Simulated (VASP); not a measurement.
# Excitations by TDDFT: assorted molecules

PBE0, TDDFT by the Casida equation, VASP 6.6.1. Kernel: hybrid exchange; k mesh: 1 × 1 × 1. Cutoff, mesh and other numerical settings are chosen for each system.

| System | SMILES | First bright excitation (eV) | First excitation (eV) | Binding of the first excitation (eV) |
|---|---|---|---|---|
| H₂O | O | ? | ? | ? |
| F₂ | FF | 11.59 | 4.62 | 3.619 |
| KF | [F][K] | 4.65 | 4.65 | 1.035 |
| P₂ | P#P | 7.01 | 3.55 | 1.892 |
| KLi | [Li][K] | 1.94 | 1.94 | 0.304 |
| GeSe | [Ge-]#[Se+] | 4.06 | 3.47 | 1.643 |
| BBrCl₂ | ClB(Cl)Br | 6.53 | 5.23 | 1.538 |
| CBr₂ClF | FC(Cl)(Br)Br | 4.97 | 4.97 | 1.413 |
| CHBrClF | FC(Cl)Br | 6.02 | 6.02 | 1.472 |

What does the same calculation give for H₂O?

## Answer

First bright excitation (eV): 7.12; First excitation (eV): 7.12; Binding of the first excitation (eV): 1.501.

## Input for KF

INCAR.step1:
```
SYSTEM = KF
EDIFF = 1E-5
ENCUT = 480
ISMEAR = 0
LASPH = .TRUE.
LCHARG = .FALSE.
LWAVE = .TRUE.
NBANDS = 112
PREC = Accurate
SIGMA = 0.02
```

INCAR.step2:
```
SYSTEM = KF
AEXX = 0.25
ALGO = Normal
CSHIFT = 0.1
EDIFF = 1E-7
ENCUT = 480
GGA = PE
HFRCUT = -1
ISMEAR = 0
ISTART = 1
LASPH = .TRUE.
LCHARG = .FALSE.
LHFCALC = .TRUE.
LOPTICS = .TRUE.
LWAVE = .TRUE.
NBANDS = 112
NEDOS = 2000
PREC = Accurate
PRECFOCK = Fast
SIGMA = 0.02
```

INCAR.step3:
```
SYSTEM = KF
AEXX = 0.25
ALGO = TDHF
ANTIRES = 0
CSHIFT = 0.15
EDIFF = 1E-7
ENCUT = 480
ENCUTGW = 150
GGA = PE
HFRCUT = -1
IBSE = 2
ISMEAR = 0
ISTART = 1
LADDER = .TRUE.
LASPH = .TRUE.
LCHARG = .FALSE.
LFXC = .TRUE.
LHARTREE = .TRUE.
LHFCALC = .TRUE.
LWAVE = .FALSE.
NBANDS = 112
NBANDSO = 8
NBANDSV = 100
NBSEEIG = 6
NOMEGA = 1000
OMEGAMAX = 25
PREC = Accurate
PRECFOCK = Fast
SIGMA = 0.02
```

KPOINTS:
```
k-points
0
Gamma
  1 1 1
```

POSCAR:
```
KF
1.0
   10.9000000000      0.0000000000      0.0000000000
    0.0000000000     10.9000000000      0.0000000000
    0.0000000000      0.0000000000     10.9000000000
F K
1 1
Direct
    0.5854449523      0.4695137615      0.5429678899
    0.4145550477      0.5304862385      0.4570321101
```

Commands (each step's output is kept before the next begins):
```
cat potpaw_PBE.64/F/POTCAR potpaw_PBE.64/K_sv/POTCAR > POTCAR
cp INCAR.step1 INCAR
mpirun -np 4 vasp_gam > vasp.out
cp INCAR.step2 INCAR
mpirun -np 4 vasp_gam > vasp.out
cp INCAR.step3 INCAR
mpirun -np 4 vasp_gam > vasp.out
```

Time and hardware: 9 timed runs behind this (inputs of 2 to 5 atoms) took 2.1 to 10 min of wall time each (median 4.1 min), on 4 MPI ranks of various AMD EPYC and Intel Xeon processors. The hosts were shared with other jobs, which can slow a run.
